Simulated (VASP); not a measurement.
These are rev-vdW-DF2, VASP's PBE PAW potentials (set 64) (plane waves; VASP) values and carry that method's errors.

A VASP calculation is set up with these files.

**INCAR**
```
LMAXMIX  =  4
SIGMA  =  0.05   # width (eV)
GGA  =  MK
LWAVE  =  F
ZAB_VDW  =  -1.8867
SYSTEM  =  BaZrO3
EDIFFG  =  -0.02
ISIF  =  3
PREC  =  Accurate
NELM  =  100   # most electronic steps
LASPH  =  T   # aspherical one-centre terms
LUSE_VDW  =  T
LCHARG  =  F
AGGAC  =  0.0
ISMEAR  =  0
PARAM2  =  0.7114
PARAM1  =  0.1234568
IBRION  =  2   # conjugate gradients
LREAL  =  F
ENCUT  =  520   # plane-wave cut-off (eV)
EDIFF  =  1E-6   # SCF stop (eV)
ALGO  =  Normal
NSW  =  60
```

**POSCAR**
```
BaZrO3
1
    4.1900000000     0.0000000000     0.0000000000
    0.0000000000     4.1900000000     0.0000000000
    0.0000000000     0.0000000000     4.1900000000
Ba Zr O
1 1 3
Direct
  0.0000000000   0.0000000000   0.0000000000
  0.5000000000   0.5000000000   0.5000000000
  0.5000000000   0.0000000000   0.5000000000
  0.0000000000   0.5000000000   0.5000000000
  0.5000000000   0.5000000000   0.0000000000
```

KPOINTS:
```
Automatic mesh
0
Gamma
5 5 5
0 0 0
```

POTCAR, in this order: Ba_sv Zr_sv O (PBE.64 set). Program: vasp_std.

The resulting files:

OSZICAR:
```
       N       E                     dE             d eps       ncg     rms          rms(c)
DAV:   1     0.340305785509E+03    0.34031E+03   -0.22510E+04   480   0.163E+03
DAV:   2    -0.212471298019E+02   -0.36155E+03   -0.35339E+03   632   0.396E+02
DAV:   3    -0.412333448632E+02   -0.19986E+02   -0.19968E+02   768   0.926E+01
DAV:   4    -0.417532415962E+02   -0.51990E+00   -0.51982E+00   696   0.115E+01
DAV:   5    -0.417637976246E+02   -0.10556E-01   -0.10556E-01   672   0.120E+00    0.304E+01
DAV:   6    -0.341546241321E+02    0.76092E+01   -0.48180E+01   592   0.447E+01    0.138E+01
DAV:   7    -0.341196296155E+02    0.34995E-01   -0.34533E+00   688   0.108E+01    0.797E+00
DAV:   8    -0.340946408936E+02    0.24989E-01   -0.33201E-01   648   0.471E+00    0.687E-01
DAV:   9    -0.340928416159E+02    0.17993E-02   -0.56070E-02   680   0.141E+00    0.462E-01
DAV:  10    -0.340941717603E+02   -0.13301E-02   -0.14794E-02   664   0.109E+00    0.234E-01
DAV:  11    -0.340937946850E+02    0.37708E-03   -0.23007E-03   624   0.415E-01    0.379E-02
DAV:  12    -0.340938301052E+02   -0.35420E-04   -0.12836E-04   640   0.903E-02    0.301E-02
DAV:  13    -0.340938317887E+02   -0.16836E-05   -0.17850E-05   712   0.323E-02    0.431E-03
DAV:  14    -0.340938321434E+02   -0.35473E-06   -0.17338E-06   536   0.107E-02
   1 F= -.34093832E+02 E0= -.34093832E+02  d E =-.340938E+02
       N       E                     dE             d eps       ncg     rms          rms(c)
DAV:   1    -0.344030320400E+02   -0.30920E+00   -0.98659E+00   528   0.268E+01    0.583E+00
DAV:   2    -0.341463989670E+02    0.25663E+00   -0.12877E+00   568   0.730E+00    0.222E+00
DAV:   3    -0.340919142657E+02    0.54485E-01   -0.16635E-01   640   0.311E+00    0.582E-01
DAV:   4    -0.340875431291E+02    0.43711E-02   -0.57393E-02   760   0.129E+00    0.437E-01
DAV:   5    -0.340890806066E+02   -0.15375E-02   -0.21760E-03   664   0.279E-01    0.246E-01
DAV:   6    -0.340903917166E+02   -0.13111E-02   -0.32891E-03   744   0.317E-01    0.435E-02
DAV:   7    -0.340904518923E+02   -0.60176E-04   -0.38537E-04   680   0.103E-01    0.248E-02
DAV:   8    -0.340904569218E+02   -0.50295E-05   -0.70005E-05   560   0.550E-02    0.672E-03
DAV:   9    -0.340904559209E+02    0.10009E-05   -0.56081E-06   640   0.147E-02    0.305E-03
DAV:  10    -0.340904561990E+02   -0.27817E-06   -0.11655E-06   416   0.700E-03
   2 F= -.34090456E+02 E0= -.34090456E+02  d E =0.337594E-02
       N       E                     dE             d eps       ncg     rms          rms(c)
DAV:   1    -0.341966487643E+02   -0.10619E+00   -0.28828E+00   528   0.144E+01    0.317E+00
DAV:   2    -0.341196615838E+02    0.76987E-01   -0.36820E-01   576   0.393E+00    0.116E+00
DAV:   3    -0.341044238045E+02    0.15238E-01   -0.48672E-02   680   0.168E+00    0.291E-01
DAV:   4    -0.341034160026E+02    0.10078E-02   -0.13793E-02   784   0.624E-01    0.234E-01
DAV:   5    -0.341039151608E+02   -0.49916E-03   -0.61724E-04   672   0.144E-01    0.125E-01
DAV:   6    -0.341042815926E+02   -0.36643E-03   -0.91552E-04   752   0.159E-01    0.240E-02
DAV:   7    -0.341042998449E+02   -0.18252E-04   -0.82122E-05   672   0.501E-02    0.127E-02
DAV:   8    -0.341043027113E+02   -0.28664E-05   -0.16581E-05   528   0.263E-02    0.274E-03
DAV:   9    -0.341043028639E+02   -0.15254E-06   -0.63739E-07   344   0.597E-03
   3 F= -.34104303E+02 E0= -.34104303E+02  d E =-.104707E-01
```

OUTCAR:
```
------------------------ aborting loop because EDIFF is reached ----------------------------------------
  FORCE on cell =-STRESS in cart. coord.  units (eV):
  Direction    XX          YY          ZZ          XY          YZ          ZX
  --------------------------------------------------------------------------------------
  Total       -0.0007879     -0.0007879     -0.0007879      0.0000000      0.0000000      0.0000000
  in kB       -0.0168741     -0.0168741     -0.0168741      0.0000000      0.0000000      0.0000000
  external PRESSURE =      -0.0168741 kB  Pullay stress =       0.0000000 kB
  volume of cell :       74.81
      direct lattice vectors                 reciprocal lattice vectors
     4.213521221  0.000000000 -0.000000000     0.237331189  0.000000000 -0.000000000
    -0.000000000  4.213521221 -0.000000000    -0.000000000  0.237331189 -0.000000000
     0.000000000  0.000000000  4.213521221     0.000000000  0.000000000  0.237331189
 POSITION                                       TOTAL-FORCE (eV/Angst)
 -----------------------------------------------------------------------------------
      0.00000      0.00000      0.00000        -0.000000     -0.000000      0.000000
      2.10676      2.10676      2.10676         0.000000      0.000000      0.000000
      2.10676      0.00000      2.10676         0.000000      0.000000      0.000000
      0.00000      2.10676      2.10676         0.000000      0.000000      0.000000
      2.10676      2.10676     -0.00000        -0.000000     -0.000000      0.000000
 -----------------------------------------------------------------------------------
    total drift:                                0.000000     -0.000000     -0.000000
  FREE ENERGIE OF THE ION-ELECTRON SYSTEM (eV)
  ---------------------------------------------------
  free  energy   TOTEN  =       -34.1043028639 eV

  energy  without entropy=      -34.1043028639  energy(sigma->0) =      -34.10430286

 reached required accuracy - stopping structural energy minimisation
```
(Selected blocks of OUTCAR.)

File CONTCAR:
```
BaZrO3
   1.00000000000000
     4.2135212210933659    0.0000000000000000   -0.0000000000000000
    -0.0000000000000000    4.2135212210933659   -0.0000000000000000
     0.0000000000000000    0.0000000000000000    4.2135212210933659
  Ba              Zr              O
     1     1     3
Direct
     0.0000000000000000    0.0000000000000000    0.0000000000000000
     0.5000000000000000    0.5000000000000000    0.5000000000000000
     0.5000000000000000    0.0000000000000000    0.5000000000000000
     0.0000000000000000    0.5000000000000000    0.5000000000000000
     0.5000000000000000    0.5000000000000000    0.0000000000000000
```

The compound is BaZrO3 in the cubic perovskite structure. This run relaxes it. Symmetry was kept, so distortions that lower it aren't found. The start is an unrelaxed cubic cell with a = 4.19 Å.
